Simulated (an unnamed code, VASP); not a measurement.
BiP in VASP and in the unnamed code

INCAR

```
SYSTEM = BiP
ALGO = Normal
EDIFF = 1E-6
EDIFFG = -0.04
ENCUT = 600
GGA = PE
IBRION = 2
ISIF = 3
ISMEAR = 0
IVDW = 12
LASPH = .TRUE.
LCHARG = .FALSE.
LREAL = .FALSE.
LWAVE = .FALSE.
NELM = 100
NSW = 90
PREC = Accurate
SIGMA = 0.1
```

File KPOINTS:

```
k-points
0
G
  4 4 4
  0 0 0
```

File POSCAR:

```
BiP
1.0
    4.4000260900      0.0000000000      0.0000000000
    0.0000000000      4.4000260900      0.0000000000
    0.0000000000      0.0000000000      6.1759631600
Bi P
2 2
Direct
    0.0000000000      0.0000000000      0.0000000000
    0.5000000000      0.5000000000      0.0000000000
    0.0000000000      0.5000000000      0.2449790500
    0.5000000000      0.0000000000      0.7550209500
```

Input for the unnamed code:

```yaml
crystal:
  lattice:
    - [4.40002609, 0.0, 0.0]
    - [0.0, 4.40002609, 0.0]
    - [0.0, 0.0, 6.17596316]
  atoms:
    - { symbol: Bi, position: [0.0, 0.0, 0.0] }
    - { symbol: Bi, position: [0.5, 0.5, 0.0] }
    - { symbol: P, position: [0.0, 0.5, 0.24497905] }
    - { symbol: P, position: [0.5, 0.0, 0.75502095] }
basis:
  ecutwfc: 420
kpoints:
  mp_grid: { grid: [4, 4, 4] }
hamiltonian:
  xc: pbe
  dispersion: d3bj
scf:
  occupations: { method: gaussian, width: 0.1 }
  lower_state_search: "off"
output:
  forces: true
  stress: true
  eigenvalues: true
relax:
  adjacent_minimum: "off"
  f_tol: 0.04
  max_steps: 70
  cell: { stress_tol: 0.4 }
```

Alike in both runs: task relaxation of cell and atoms; functional PBE; dispersion D3(BJ); k mesh 4 × 4 × 4; occupations gaussian, width 0.1 eV; no spin polarisation.

```csv
,VASP,unnamed code
version,VASP 6.6.1,unnamed code
potentials or method,"VASP PAW PBE potentials, release 64 (Bi_d, P)","scalar-relativistic, plane waves, PAW"
plane-wave cutoff (eV),600,420
valence electrons in the cell,40,40
```

```csv
,VASP,unnamed code,unnamed code less VASP
"gap on the k mesh at the Fermi level, each at its own relaxed structure (eV)",none,none,-
relaxed volume (Å³/atom),23.67,24.09,+0.421
relaxed cell length with the largest relative difference (Å),3.214,3.815,+0.6011
energy change over the relaxation (meV/atom),-741,-750,-8.6
```

A gap of «none» marks a metal or a gap that the smearing closes. One of these differences is far larger than is usual between the two programs; its cause wasn't traced.

Caveats: the volume moved by over 15 %; spin-orbit coupling is left out, which moves the levels of the heavy elements.

Run times:

|  | VASP | unnamed code |
| --- | --- | --- |
| wall time | not given | 35 s |
| run on | 1 core | 1 thread |
| processor | Intel Xeon Platinum 8559C (Emerald Rapids) | AMD EPYC 7R13 (Zen 3) |
| launch command | `mpirun -np 1 vasp_std > vasp.out` | `dft run input.yaml --threads 1 --pin off --max-ram 2048MiB --backend cpu --events-out ev --progress --plain --runs-dir out` |

Each time is that of a single run on a host shared with other jobs, which can slow it. The unnamed code's time covers its whole relaxation, of 16 steps. The unnamed code was a development build. These times show the scale of the cost.
